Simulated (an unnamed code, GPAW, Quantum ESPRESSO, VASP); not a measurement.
One structure in several programs: CoGe (P2_13, 8 atoms in the cell)

Self-consistent single point.

```yaml
crystal:
  lattice:
    - [4.57947, 0.00000, 0.00000]
    - [0.00000, 4.57947, 0.00000]
    - [0.00000, 0.00000, 4.57947]
  atoms:
    - { symbol: Co, position: [0.13683, 0.13683, 0.13683] }
    - { symbol: Co, position: [0.36317, 0.86317, 0.63683] }
    - { symbol: Co, position: [0.63683, 0.36317, 0.86317] }
    - { symbol: Co, position: [0.86317, 0.63683, 0.36317] }
    - { symbol: Ge, position: [0.83981, 0.83981, 0.83981] }
    - { symbol: Ge, position: [0.66019, 0.16019, 0.33981] }
    - { symbol: Ge, position: [0.33981, 0.66019, 0.16019] }
    - { symbol: Ge, position: [0.16019, 0.33981, 0.66019] }
```

Shared settings, as the unnamed code writes them: kpoints.mp_grid.grid = 5 5 5; scf.occupations.method = gaussian; scf.occupations.width = 0.1 eV. Potentials and cutoffs stand in the table.

| code | model | pressure (GPa) | largest force (eV/Å) | cutoff |
|---|---|---|---|---|
| unnamed code | LDA (PW92), default PAW files made with PBE | -6.95 | 0.077 | 420 eV |
| VASP | LDA (PZ), VASP's LDA PAW potentials (set 64) | -7.70 | 0.072 | 300 eV |
| GPAW | LDA (Perdew-Wang 92), GPAW PAW datasets LDA (gpaw-data 1.0.1) | -6.05 | 0.063 | 850 eV |
| Quantum ESPRESSO | LDA (PZ), PSlibrary PAW (LDA) pseudopotentials | -4.65 | 0.035 | 55 Ry |

Size of the force on each atom (eV/Å): Sizes of forces hide their directions.

| code | Co1 | Co2 | Co3 | Co4 | Ge5 | Ge6 | Ge7 | Ge8 |
|---|---|---|---|---|---|---|---|---|
| unnamed code | 0.070 | 0.070 | 0.070 | 0.070 | 0.077 | 0.077 | 0.077 | 0.077 |
| VASP | 0.046 | 0.046 | 0.046 | 0.046 | 0.072 | 0.072 | 0.072 | 0.072 |
| GPAW | 0.047 | 0.047 | 0.047 | 0.047 | 0.063 | 0.063 | 0.063 | 0.063 |
| Quantum ESPRESSO | 0.003 | 0.003 | 0.003 | 0.003 | 0.035 | 0.035 | 0.035 | 0.035 |

On the unnamed code's run: spin polarisation is off.

The spread over the programs that give each value: pressure within 3.05 GPa; largest force within 0.042 eV/Å.

The unnamed code's pressure is given at a fixed set of plane waves, as the other plane-wave codes print theirs; with its correction for the finite basis it is -6.81 GPa. The same LDA comes in different parametrisations, which differ slightly. In the pressure, VASP (by 1.21) and Quantum ESPRESSO (by 1.85) lie more than 1 GPa from the median of the plane-wave programs.

VASP's run is marked for a possible Pulay error in its stress at this cutoff; no cutoff test was made.

The starting cell comes from a database of computed structures (which also holds hypothetical and non-ambient phases and stackings), without a prior relaxation at this level.

Left out of this page: CP2K and FLEUR (not drawn, or without a comparable value).

Keys are those of the unnamed code.
